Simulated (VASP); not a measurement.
# SiH₃Cl: self-consistent run

SiH₃Cl, molecule in box, 5 atoms in the cell. RevPBE; PAW potentials Si, Cl, H (PBE set).

What the run is for: levels.

## Input

INCAR:
```
SYSTEM = SiH3Cl
  ALGO = Normal
  EDIFF = 1E-6
  EFERMI = MIDGAP
  ENCUT = 590
  GGA = RE
  GGA_COMPAT = .FALSE.
  ISIF = 0
  ISMEAR = 0
  LASPH = .TRUE.
  LCHARG = .FALSE.
  LREAL = .FALSE.
  LWAVE = .FALSE.
  NBANDS = 33
  NELM = 120
  NELMDL = -8
  PREC = Accurate
  SIGMA = 0.03
```

KPOINTS:
```
k-points
0
Gamma
  1 1 1
```

POSCAR:
```
SiH3Cl
1.0
   12.0000000000      0.0000000000      0.0000000000
    0.0000000000     12.0000000000      0.0000000000
    0.0000000000      0.0000000000     12.0000000000
Si Cl H
1 1 3
Direct
    0.4547750000      0.4653958300      0.5100833300
    0.6173000000      0.4210541700      0.5401500000
    0.3848666700      0.4231541700      0.6025833300
    0.4195500000      0.4150375000      0.4030833300
    0.4482083300      0.5884625000      0.5039333300
```

Commands:
```
cat potpaw_PBE.64/Si/POTCAR potpaw_PBE.64/Cl/POTCAR potpaw_PBE.64/H/POTCAR > POTCAR
mpirun -np 1 vasp_gam > vasp.out
```

## Result

- Gap on the mesh (eV): 6.551
- Fermi level (eV): -4.144

Levels at the zone centre (eV from the valence top there):

| 1 | 2 | 3 |
|---|---|---|
| -0.000 | 0.000 | 6.551 |

The largest force is 0.317 eV/A.

VASP 6.6.1 took 117 s on 1 core (Intel Xeon 6975P-C (Granite Rapids)), a shared host.
